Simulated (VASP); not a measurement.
# PH3O3 (P1) in VASP: further runs

Runs on PH3O3. Level: PBE. Tasks: single point.

All numbers are computed with VASP 6.6.1; they aren't measurements. Logs are shortened: lines on timing, memory, paths and dates and some standing lists are left out, and cuts for length are marked.

### 1 The cell of the first run

The typed cell holds 14 atoms: a = 5.917 Å, b = 5.917 Å, c = 3.343 Å, α = 90.00°, β = 90.00°, γ = 120.00°.

### 2 Single point, PBE

The input, INCAR:

```
SYSTEM = PH3O3
PREC = Accurate
ENCUT = 520
EDIFF = 1E-6
ISMEAR = 0
SIGMA = 0.1
LREAL = .False.
LASPH = .True.
NELM = 120
ALGO = Normal
ISIF = 2
LWAVE = .False.
LCHARG = .False.
GGA = PE
NBANDS = 39
GGA_COMPAT = .False.
```

The input, KPOINTS:

```
regular mesh
0
Gamma
  3 3 4
  0 0 0
```

The input, POSCAR:

```
PH3O3
1.0
    5.9174993900      0.0000000000      0.0000000000
   -2.9587496900      5.1247048000      0.0000000000
    0.0000000000      0.0000000000      3.3431060000
H P O
6 2 6
Direct
    0.2391734496      0.1504796920      0.2833634351
    0.0804595258      0.2439754188      0.7829961120
    0.8451872828      0.0914265345      0.2516408394
    0.7725394726      0.8065768003      0.7717299422
    0.8919216562      0.7493904820      0.3162008623
    0.1483902852      0.9060264310      0.7672173721
    0.3330846383      0.6651928517      0.2541223641
    0.6634148347      0.3350120772      0.7449467651
    0.3930402486      0.3109845469      0.2549063655
    0.0853704766      0.3953855059      0.7459844229
    0.6923598226      0.0811933597      0.2550589183
    0.6041630505      0.6876774639      0.7414230958
    0.9228224060      0.6100786527      0.2504320832
    0.3104280773      0.9175679739      0.7430883137
```

Potentials or basis: VASP PAW PBE potentials, release 64 (H, P, O).

On the command line:

```sh
$ cat potpaw_PBE.64/H/POTCAR potpaw_PBE.64/P/POTCAR potpaw_PBE.64/O/POTCAR > POTCAR
$ mpirun -np 1 vasp_std > vasp.out
```

OUTCAR:

```text
SYSTEM = PH3O3
   PREC = Accurate
   ENCUT = 520
   EDIFF = 1E-6
   ISMEAR = 0
   LREAL = .False.
   LASPH = .True.
   NELM = 120
   ISIF = 2
   GGA = PE

 ion  position               nearest neighbor table
   1  0.239  0.150  0.283-   9 0.94
   2  0.080  0.244  0.783-  10 0.89
   3  0.845  0.091  0.252-  11 0.88
   4  0.773  0.807  0.772-  12 0.89
   5  0.892  0.749  0.316-  13 0.96
   6  0.148  0.906  0.767-  14 0.93
   7  0.333  0.665  0.254-  12 2.24  10 2.25  14 2.26  13 2.28  10 2.29   9 2.29  12 2.31  11 2.31
                            14 2.32
   8  0.663  0.335  0.745-   9 2.24  12 2.28  11 2.29  13 2.29   9 2.29  14 2.30  13 2.32  11 2.33
                            10 2.34
   9  0.393  0.311  0.255-   1 0.94   8 2.24   8 2.29   7 2.29
  10  0.085  0.395  0.746-   2 0.89   7 2.25   7 2.29   8 2.34
  11  0.692  0.081  0.255-   3 0.88   8 2.29   7 2.31   8 2.33
  12  0.604  0.688  0.741-   4 0.89   7 2.24   8 2.28   7 2.31
  13  0.923  0.610  0.250-   5 0.96   7 2.28   8 2.29   8 2.32
  14  0.310  0.918  0.743-   6 0.93   7 2.26   8 2.30   7 2.32

  LATTYP: Found a hexagonal cell.
 ALAT       =     5.9174993900
 C/A-ratio  =     0.5649524875

  Lattice vectors:

 A1 = (   5.9174993900,   0.0000000000,   0.0000000000)
 A2 = (  -2.9587496900,   5.1247048000,   0.0000000000)
 A3 = (   0.0000000000,   0.0000000000,   3.3431060000)

Analysis of symmetry for initial positions (statically):
=====================================================================
 Subroutine PRICEL returns:
 Original cell was already a primitive cell.

 Routine SETGRP: Setting up the symmetry group for a
 hexagonal supercell.

 Subroutine GETGRP returns: Found  1 space group operations
 (whereof  1 operations were pure point group operations)
 out of a pool of 24 trial point group operations.

The static configuration has the point symmetry C_1 .

Analysis of symmetry for dynamics (positions and initial velocities):
=====================================================================
 Subroutine PRICEL returns:
 Original cell was already a primitive cell.

 Routine SETGRP: Setting up the symmetry group for a
 hexagonal supercell.

 Subroutine GETGRP returns: Found  1 space group operations
 (whereof  1 operations were pure point group operations)
 out of a pool of 24 trial point group operations.

The dynamic configuration has the point symmetry C_1 .

 Subroutine INISYM returns: Found  1 space group operations
 (whereof  1 operations are pure point group operations),
 and found     1 'primitive' translations

----------------------------------------------------------------------------------------

                                     Primitive cell

  volume of cell :     101.3812

  direct lattice vectors                    reciprocal lattice vectors
     5.917499390  0.000000000  0.000000000     0.168990300  0.097566595  0.000000000
    -2.958749690  5.124704800  0.000000000     0.000000000  0.195133191  0.000000000
     0.000000000  0.000000000  3.343106000     0.000000000  0.000000000  0.299123031

  length of vectors
     5.917499390  5.917499389  3.343106000     0.195133191  0.195133191  0.299123031

  position of ions in fractional coordinates (direct lattice)
     0.239173450  0.150479692  0.283363435
     0.080459526  0.243975419  0.782996112
     0.845187283  0.091426535  0.251640839
     0.772539473  0.806576800  0.771729942
     0.891921656  0.749390482  0.316200862
     0.148390285  0.906026431  0.767217372
     0.333084638  0.665192852  0.254122364
     0.663414835  0.335012077  0.744946765
     0.393040249  0.310984547  0.254906365
     0.085370477  0.395385506  0.745984423
     0.692359823  0.081193360  0.255058918
     0.604163050  0.687677464  0.741423096
     0.922822406  0.610078653  0.250432083
     0.310428077  0.917567974  0.743088314

  ion indices of the primitive-cell ions
   primitive index   ion index
                 1           1
                 2           2
                 3           3
                 4           4
                 5           5
                 6           6
                 7           7
                 8           8
                 9           9
                10          10
                11          11
                12          12
                13          13
                14          14

----------------------------------------------------------------------------------------

 KPOINTS: regular mesh

Automatic generation of k-mesh.
 Grid dimensions read from file:
 generate k-points for:    3    3    4

 Generating k-lattice:

  Cartesian coordinates                     Fractional coordinates (reciprocal lattice)
     0.056330100  0.032522198  0.000000000     0.333333333 -0.000000000  0.000000000
     0.000000000  0.065044397  0.000000000     0.000000000  0.333333333  0.000000000
     0.000000000  0.000000000  0.074780758     0.000000000  0.000000000  0.250000000

  Length of vectors
[... 83 lines left out ...]
  ---------------------------------------------------
  free energy    TOTEN  =       -66.67818722 eV

  energy without entropy =      -66.67818722  energy(sigma->0) =      -66.67818722

 E-fermi :   4.0547     XC(G=0): -10.6652

 val. band max:        3.5361007609   @ k =   0.0000   0.0000   0.5000
 cond. band min:       5.9453521825   @ k =   0.3333   0.3333   0.0000
 fundamental gap:      2.4092514217
 Fermi energy:         4.0546908089

 k-point     1 :       0.0000    0.0000    0.0000
  band No.  band energies     occupation
      1     -17.2286      2.00000
      2     -15.9055      2.00000
      3     -15.6852      2.00000
      4     -15.4855      2.00000
      5     -15.3792      2.00000
      6     -14.9192      2.00000
[... 30 lines left out ...]
     37      14.7381      0.00000
     38      15.1135      0.00000

 k-point     2 :       0.3333    0.0000    0.0000
  band No.  band energies     occupation
      1     -16.9616      2.00000
      2     -16.2996      2.00000
      3     -15.9684      2.00000
      4     -15.3922      2.00000
      5     -15.1992      2.00000
      6     -14.8214      2.00000
[... 30 lines left out ...]
     37      14.6370      0.00000
     38      14.9706      0.00000

 k-point     3 :       0.0000    0.3333    0.0000
  band No.  band energies     occupation
      1     -16.9726      2.00000
      2     -16.3122      2.00000
      3     -15.9157      2.00000
      4     -15.4396      2.00000
      5     -15.1492      2.00000
      6     -14.8523      2.00000
[... 30 lines left out ...]
     37      14.3719      0.00000
     38      15.1679      0.00000

 k-point     4 :      -0.3333    0.3333    0.0000
  band No.  band energies     occupation
      1     -16.9619      2.00000
      2     -16.2875      2.00000
      3     -15.9833      2.00000
      4     -15.4369      2.00000
      5     -15.1134      2.00000
      6     -14.8598      2.00000
[... 30 lines left out ...]
     37      14.4679      0.00000
     38      15.1302      0.00000
[... 497 lines left out ...]
      3     -15.7052      2.00000
      4     -15.4659      2.00000
      5     -15.4131      2.00000
      6     -15.3243      2.00000
[... 30 lines left out ...]
     37      14.6382      0.00000
     38      15.0665      0.00000

 k-point    18 :      -0.3333    0.3333    0.5000
  band No.  band energies     occupation
      1     -16.0737      2.00000
      2     -15.8207      2.00000
      3     -15.6972      2.00000
      4     -15.5236      2.00000
      5     -15.4149      2.00000
      6     -15.2953      2.00000
[... 30 lines left out ...]
     37      14.4938      0.00000
     38      15.1629      0.00000

 k-point    19 :       0.3333    0.3333    0.5000
  band No.  band energies     occupation
      1     -16.0155      2.00000
      2     -15.7720      2.00000
      3     -15.7431      2.00000
      4     -15.5364      2.00000
      5     -15.4316      2.00000
      6     -15.3389      2.00000
[... 30 lines left out ...]
     37      14.7613      0.00000
     38      15.3096      0.00000
 [bands above 38 left out]

------------------------ aborting loop because EDIFF is reached ----------------------------------------

  FORCE on cell =-STRESS in cart. coord.  units (eV):
  Direction    XX          YY          ZZ          XY          YZ          ZX
  --------------------------------------------------------------------------------------
  -------------------------------------------------------------------------------------
  Total       13.2745515      9.6879116      0.5010005      1.5289190     -0.0651247      0.3787311
  in kB      209.7844136    153.1029391      7.9175631     24.1622766     -1.0291991      5.9852774
  external PRESSURE =     123.6016386 kB  Pullay stress =       0.0000000 kB

 VOLUME and BASIS-vectors are now :
 -----------------------------------------------------------------------------
  energy-cutoff  :      520.00
  volume of cell :      101.38
      direct lattice vectors                 reciprocal lattice vectors
     5.917499390  0.000000000  0.000000000     0.168990300  0.097566595  0.000000000
    -2.958749690  5.124704800  0.000000000     0.000000000  0.195133191  0.000000000
     0.000000000  0.000000000  3.343106000     0.000000000  0.000000000  0.299123031

 POSITION                                       TOTAL-FORCE (eV/Angst)
 -----------------------------------------------------------------------------------
      0.97008      0.77116      0.94731        -0.517571     -1.952311      0.197775
     -0.24574      1.25030      2.61764         2.892317     -4.445961      0.634451
      4.73089      0.46853      0.84126         6.641741      0.756639      0.036085
      2.18504      4.13347      2.57998         3.198709      3.962936      0.724017
      3.06069      3.84041      1.05709        -0.781610      0.596303      0.033812
     -1.80261      4.64312      2.56489        -2.229106     -0.546614      0.303143
      0.00289      3.40892      0.84956        -0.132607      0.229489      0.142533
      2.93454      1.71684      2.49044        -0.077754     -0.577969     -0.429418
      1.40569      1.59370      0.85218         1.353840      2.192595     -0.237108
     -0.66467      2.02623      2.49391        -2.763666      5.285287     -0.581723
      3.85681      0.41609      0.85269        -7.467654     -0.292961      0.033558
      1.54047      3.52414      2.47866        -3.568728     -4.256633     -0.443058
      3.65573      3.12647      0.83722         0.409314     -1.118506     -0.216446
     -0.87790      4.70227      2.48422         3.042775      0.167706     -0.197622
 -----------------------------------------------------------------------------------
    total drift:                                0.000516      0.000465     -0.000095

  FREE ENERGIE OF THE ION-ELECTRON SYSTEM (eV)
  ---------------------------------------------------
  free  energy   TOTEN  =       -66.6781872187 eV

  energy  without entropy=      -66.6781872187  energy(sigma->0) =      -66.67818722
```

Wall time 3 min (1 thread of Intel Xeon 8481C, shared host); peak memory 0.25 GiB.

What came out:

- Free energy: -66.6782 eV
- Pressure: 12.4 GPa
- Largest force: 7.473 eV/Å
- Band gap on the k mesh: 2.41 eV (least direct gap 2.63 eV)

Forces on the atoms (eV/Å):
```
H   -0.518 -1.952  0.198
H    2.892 -4.446  0.634
H    6.642  0.757  0.036
H    3.199  3.963  0.724
H   -0.782  0.596  0.034
H   -2.229 -0.547  0.303
P   -0.133  0.229  0.143
P   -0.078 -0.578 -0.429
O    1.354  2.193 -0.237
O   -2.764  5.285 -0.582
O   -7.468 -0.293  0.034
O   -3.569 -4.257 -0.443
O    0.409 -1.119 -0.216
O    3.043  0.168 -0.198
```

Stress tensor (GPa, compression positive):
```
20.98  2.42  0.60
 2.42 15.31 -0.10
 0.60 -0.10  0.79
```

Caveat: the k points lie up to 0.47 Å⁻¹ apart; forces of over 1 eV/Å act on the atoms, so gaps and moduli don't describe the material at rest.

### 3 Single point, PBE

The input, INCAR:

```
SYSTEM = PH3O3
ALGO = Normal ; EDIFF = 1E-6
ENCUT = 520 ; GGA = PE
GGA_COMPAT = .False. ; ISIF = 2
ISMEAR = 0 ; LASPH = .True.
LCHARG = .False. ; LREAL = .False.
LWAVE = .False. ; NBANDS = 39
NELM = 120 ; PREC = Accurate
SIGMA = 0.1
```

The input, KPOINTS:

```
k-points
0
Gamma
  3 3 4
  0 0 0
```

The input, POSCAR:

```
PH3O3
1.0
    5.9174993900      0.0000000000      0.0000000000
   -2.9587496900      5.1247048000      0.0000000000
    0.0000000000      0.0000000000      3.3431060000
H P O
6 2 6
Direct
    0.2387961558      0.1455158939      0.3191852128
    0.0750323574      0.2268126742      0.8215967427
    0.8751010074      0.0997122800      0.2546069434
    0.8065963029      0.7844418668      0.8012168923
    0.8706288643      0.7307650189      0.3801061049
    0.1396400351      0.8962481117      0.7887045759
    0.3328363963      0.6638003812      0.2583175646
    0.6600304645      0.3364664049      0.7396534839
    0.3928067215      0.3130168590      0.2596094769
    0.0864695284      0.3988571205      0.7416734617
    0.6916314896      0.0778963893      0.2601137984
    0.6004951908      0.6832764299      0.7327108384
    0.9298225279      0.6141483506      0.2507727844
    0.3122191749      0.9196285804      0.7360254207
```

Potentials or basis: VASP PAW PBE potentials, release 64 (H, P, O).

On the command line:

```sh
$ cat potpaw_PBE.64/H/POTCAR potpaw_PBE.64/P/POTCAR potpaw_PBE.64/O/POTCAR > POTCAR
$ mpirun -np 1 vasp_std > vasp.out
```

It took 2.3 min on 1 thread of Intel Xeon 8481C, shared host; peak memory 0.25 GiB.

Results (log left out):

```yaml
Free_energy: -66.8674 eV
Pressure: -1.7 GPa
Largest_force: 3.445 eV/Å
Band_gap_on_the_k_mesh: 2.19 eV (least direct gap 2.26 eV)
```

Forces on the atoms (eV/Å):
```
H    0.430 -0.173 -0.033
H   -0.492  1.872 -0.743
H   -2.309 -0.023  0.287
H   -3.236 -0.991 -0.123
H    0.781 -0.704 -1.016
H    0.252 -0.305  0.171
P   -0.119  0.335  0.220
P   -0.008 -1.441 -0.623
O    0.551  0.196 -0.110
O    0.648 -0.988  0.781
O    1.169  0.526 -0.136
O    3.142  0.977  1.020
O   -1.457  0.625  0.296
O    0.648  0.093  0.009
```

Stress tensor (GPa, compression positive):
```
-7.29  0.63 -0.09
 0.63  0.88  0.49
-0.09  0.49  1.37
```

Levels at points of the mesh, in eV from the valence-band top:
```
           k point  band 24  band 25  band 26  band 27  band 28  band 29
(0.00, 0.00, 0.00)    -1.80    -1.49    -0.24     2.92     3.57     3.78
(0.00, 0.00, 0.50)    -1.10    -0.11     0.00     3.27     3.76     4.01
```

Caveat: the k points lie up to 0.47 Å⁻¹ apart; forces of over 1 eV/Å act on the atoms, so gaps and moduli don't describe the material at rest. A k mesh can miss the band edges.

### 4 Single point, PBE

The input, INCAR:

```
  ALGO = Normal
  EDIFF = 1E-6
  ENCUT = 520
  GGA = PE
  GGA_COMPAT = F
  ISIF = 2
  ISMEAR = 0
  LASPH = T
  LCHARG = T
  LELF = T
  LREAL = F
  LVHAR = T
  LWAVE = F
  NBANDS = 39
  NELM = 120
  PREC = Accurate
  SIGMA = 0.1
```

The input, KPOINTS:

```
k-points
0
Gamma
  3 3 4
```

The input, POSCAR:

```
PH3O3
1.0
    5.9174993900      0.0000000000      0.0000000000
   -2.9587496900      5.1247048000      0.0000000000
    0.0000000000      0.0000000000      3.3431060000
H P O
6 2 6
Direct
    0.2419274785      0.1389734683      0.3535050938
    0.0753438742      0.2258184706      0.8482189916
    0.8888054063      0.1081640839      0.2623733737
    0.8094253130      0.7553010663      0.8299294129
    0.8532423619      0.7052019855      0.4257531768
    0.1317938221      0.8833180011      0.8123622165
    0.3326086734      0.6625300642      0.2626419862
    0.6563682756      0.3373796282      0.7339997595
    0.3929807235      0.3151615679      0.2642446874
    0.0876274661      0.4019577869      0.7381623556
    0.6913943042      0.0749598299      0.2650310819
    0.5987417534      0.6793044938      0.7250667493
    0.9361193242      0.6186016802      0.2514449138
    0.3144427738      0.9217328967      0.7290244461
```

On the command line:

```sh
$ cat potpaw_PBE.64/H/POTCAR potpaw_PBE.64/P/POTCAR potpaw_PBE.64/O/POTCAR > POTCAR
$ mpirun -np 1 vasp_std > vasp.out
```

Run time: 2.1 min. Hardware: 1 thread of Intel Xeon 8481C, shared host; peak memory 0.26 GiB.

The run converged. Its results:

| Quantity | Value |
| --- | --- |
| Free energy | -66.0113 eV |
| Pressure | -5.2 GPa |
| Largest force | 4.528 eV/Å |
| Band gap on the k mesh | 2.14 eV (least direct gap 2.25 eV) |

Forces on the atoms (eV/Å):
```
H    1.026  1.291 -0.588
H   -1.001  2.901 -1.437
H   -3.701 -0.446  0.366
H   -3.798 -0.598 -0.123
H    1.230 -0.386 -1.763
H    1.974  0.129 -0.248
P   -0.127  0.335  0.464
P   -0.044 -2.332 -0.677
O    0.045 -1.577  0.290
O    1.193 -2.049  1.392
O    2.428  1.011 -0.164
O    4.103  0.951  1.660
O   -2.178  0.927  0.388
O   -1.151 -0.156  0.440
```

Stress tensor (GPa, compression positive):
```
-15.36   0.42   0.22
  0.42  -0.31   2.62
  0.22   2.62   0.05
```

Levels at points of the mesh, in eV from the valence-band top:
```
           k point  band 23  band 24  band 25  band 26  band 27  band 28  band 29  band 30
(0.00, 0.00, 0.00)    -1.99    -1.78    -1.30    -0.27     2.89     3.38     3.64     3.82
(0.00, 0.00, 0.50)    -1.22    -1.11    -0.18     0.00     3.18     3.61     3.84     4.05
```

Caveat: the k points lie up to 0.47 Å⁻¹ apart; forces of over 1 eV/Å act on the atoms, so gaps and moduli don't describe the material at rest.

### 5 Overview

| cell | gap on the mesh (eV) | pressure (GPa) | largest force (eV/Å) |
| --- | --- | --- | --- |
| as given, atomic positions A | 2.41 | 12.4 | 7.47 |
| as given, atomic positions B | 2.19 | -1.7 | 3.45 |
| as given, atomic positions C | 2.14 | -5.2 | 4.53 |

Alike in all rows: task single point; level PBE; potentials or basis VASP PAW PBE potentials, release 64 (H, P, O); no spin polarisation; k mesh 3 × 3 × 4; cutoff (eV) 520; smearing gaussian 0.1 eV.

Caveats: all runs use coarse meshes; forces of over 1 eV/Å act on the atoms, so gaps and moduli don't describe the material at rest.

Absolute energies hang on the potentials; compare differences alone.
